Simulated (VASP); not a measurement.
Set up this calculation in VASP 6.6.1, as the native input.

```yaml
Task: single point
Functional: PBE
Potentials_or_basis: VASP PAW PBE potentials, release 64 (Bi_d, Au, Ba_sv)
Cutoff: 520 eV
k_mesh: 2 × 3 × 2
Occupations: fermi-dirac, width 0.1 eV
Spin: no spin polarisation
Dipole_correction: no
Further_INCAR_settings: ALGO = Fast; EDIFF = 1e-06; NBANDS = 78
```

The structure of Ba4Bi4Au3 (a cell with a defect) lies in POSCAR:

```
Ba4Bi4Au3
1.0
    7.3625290000      4.0571060000     -0.4698800000
   -2.6384310000      4.3762450000      0.1508590000
    1.7750400000      4.2072290000      9.3869790000
Bi Au Ba
4 3 4
Direct
    0.3146019987      0.6019283004      0.7434930754
    0.7928947031      0.1270437284      0.7551254427
    0.2111901123      0.8841227195      0.2384326353
    0.7060253487      0.3937792816      0.2473670222
    0.4848660056      0.5020101226      0.0110611831
    0.2245682898      0.2382338190      0.5070268541
    0.7544174186      0.7554145133      0.4997994114
    0.0643448607      0.3766256414      0.2393038267
    0.5539909214      0.8673282575      0.2469958632
    0.4650763390      0.1461058139      0.7457776025
    0.9473705568      0.6162390860      0.7521639566
```

The cell was built by a generator and needn't be a form met in nature.

The input as run:

INCAR

```
PREC = Accurate
ENCUT = 520
EDIFF = 1E-6
ISMEAR = -1
SIGMA = 0.1
LREAL = F
LASPH = T
NELM = 100
ALGO = Fast
ISIF = 2
LWAVE = F
LCHARG = F
GGA = PE
NBANDS = 78
```

KPOINTS

```
Automatic mesh
0
Gamma
  2 3 2
```

Potentials or basis: VASP PAW PBE potentials, release 64 (Bi_d, Au, Ba_sv).

Launch:

```console
$ cat potpaw_PBE.64/Bi_d/POTCAR potpaw_PBE.64/Au/POTCAR potpaw_PBE.64/Ba_sv/POTCAR > POTCAR
$ mpirun -np 1 vasp_std > vasp.out
```

Results of the run:

| Property | Result |
| --- | --- |
| Pressure | 10.4 GPa |
| Largest force | 3.283 eV/Å |
| Band gap on the k mesh | none (metal or under the smearing width) |

Caveat: the k mesh is coarse (spacing up to 0.43 Å⁻¹), so the values aren't converged; spin-orbit coupling is left out, which moves the levels of the heavy elements.

It took 5.9 min on 1 thread of Intel(R) Xeon(R) Platinum 8488C (Sapphire Rapids), with other jobs on the host, peak memory 0.6 GiB.
